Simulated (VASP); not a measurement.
Be5Au (sg216): the formation energy from VASP (plane waves, PAW) at several levels of theory. The references are the elements' solids at the same level; no temperature or zero-point terms are added.  Spin-orbit coupling is left out; its effects in gold and in the compound cancel in part.

```json
[
 {"level": "PBE", "formation energy (eV/atom)": "-0.091"},
 {"level": "PBEsol", "formation energy (eV/atom)": "-0.122"}
]
```

The cell of the PBE run:

```
AuBe5
1.0
    0.00000     3.05578     3.05578
    3.05578     0.00000     3.05578
    3.05578     3.05578     0.00000
Be Au
5 1
Direct
  0.25000   0.25000   0.25000
  0.62470   0.62470   0.62470
  0.12589   0.62470   0.62470
  0.62470   0.12589   0.62470
  0.62470   0.62470   0.12589
  0.00000   0.00000   0.00000
```

Only levels that ran to the end are used. Left out are those held back, those with too coarse a band path, GW runs whose mesh misses a band edge, hybrids' fits of cells that aren't cubic and levels without matching references; a question may draw on a part of the rest.
